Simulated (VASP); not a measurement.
VASP runs on TePb (space group Fm-3m) share one base input (PBE GGA, plane waves, VASP's PBE PAW potentials (set 64)) and change the settings named in each case.

File POSCAR:
```
TePb
1
    0.0000000000     3.2708950000     3.2708950000
    3.2708950000     0.0000000000     3.2708950000
    3.2708950000     3.2708950000     0.0000000000
Te Pb
1 1
Direct
  0.0000000000   0.0000000000   0.0000000000
  0.5000000000   0.5000000000   0.5000000000
```

INCAR:
```
ALGO = Normal
EDIFF = 1E-6
ENCUT = 300
GGA = PE
ISIF = 2
ISMEAR = 0
LASPH = T
LCHARG = F
LMAXMIX = 4
LREAL = F
LWAVE = F
NELM = 100
PREC = Accurate
SIGMA = 0.01
SYSTEM = TePb
```

**KPOINTS**
```
K-points
0
gamma
 9 9 9
0 0 0
```

POTCAR, in this order: Te Pb_d (PBE.64 set). Program: vasp_std.

The input is changed, and against the base run the energy per atom (σ→0) goes up by 0.781 eV/atom; the pressure rises by 6.53 GPa; the band gap falls by 0.31 eV. Which change was made?
A. GGA = PS
B. GGA_COMPAT = .FALSE., LNONCOLLINEAR = .TRUE., LSORBIT = .TRUE., MAGMOM = 0.0 0.0 0.0 0.0 0.0 0.0, program vasp_ncl
C. KPOINTS 2×2×2 Γ-centred mesh

C, KPOINTS 2×2×2 Γ-centred mesh

At this cut-off the stress carries a Pulay error, which pulls relaxed volumes low. Unless said otherwise, spin-orbit coupling is left out, though it shifts the bands of the heavy elements here. Gaps are read on the run's mesh. The 9×9×9 mesh misses the L point, where the band edges lie, and so gives too wide a gap; the 2×2×2 mesh contains L, so its smaller gap comes from the sampled points, though its energy and pressure are far from converged.

The structure comes from a computed database's TePb entry (Fm-3m); how it stands against other phases isn't given here. The cell was not relaxed at this level.
